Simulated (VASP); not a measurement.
Consider the following.

```
CELL_PARAMETERS angstrom
      4.16890     0.00000     0.00000
     -2.08445     3.61037     0.00000
      0.00000     0.00000    25.09984
ATOMIC_POSITIONS crystal
  F  0.66667 0.33333 0.33048
  F  0.33333 0.66667 0.46610
  F  0.00000 0.00000 0.39829
  F  0.00000 0.00000 0.60171
  F  0.66667 0.33333 0.53390
  F  0.33333 0.66667 0.66952
  Pb 0.33333 0.66667 0.36439
  Pb 0.00000 0.00000 0.50000
  Pb 0.66667 0.33333 0.63561
```

Method: PBEsol GGA, VASP's PBE PAW potentials (set 64) (plane waves; VASP 6.6.1). Run with PREC = Normal, EDIFF = 1E-5, 450 eV cut-off, 6×6×1 Γ-centred mesh, Gaussian smearing of 0.050 eV, potentials F Pb_d.

**Question.** The ions are relaxed. What does this cell relax into?

**Answer.** 
```
CELL_PARAMETERS angstrom
      4.16890     0.00000     0.00000
     -2.08445     3.61037     0.00000
      0.00000     0.00000    25.09984
ATOMIC_POSITIONS crystal
  F  0.66667 0.33333 0.33840
  F  0.33333 0.66667 0.46428
  F  0.00000 0.00000 0.40137
  F  0.00000 0.00000 0.59863
  F  0.66667 0.33333 0.53572
  F  0.33333 0.66667 0.66160
  Pb 0.33333 0.66667 0.36595
  Pb 0.00000 0.00000 0.50000
  Pb 0.66667 0.33333 0.63405
```

**Question.** How much energy does the relaxation gain?

**Answer.** The energy (σ→0) changes by -8.2 meV/atom, in 11 ionic steps.

The cell is a thin slab with vacuum, built from PbF2 (fluorite, the β form): (111) face.
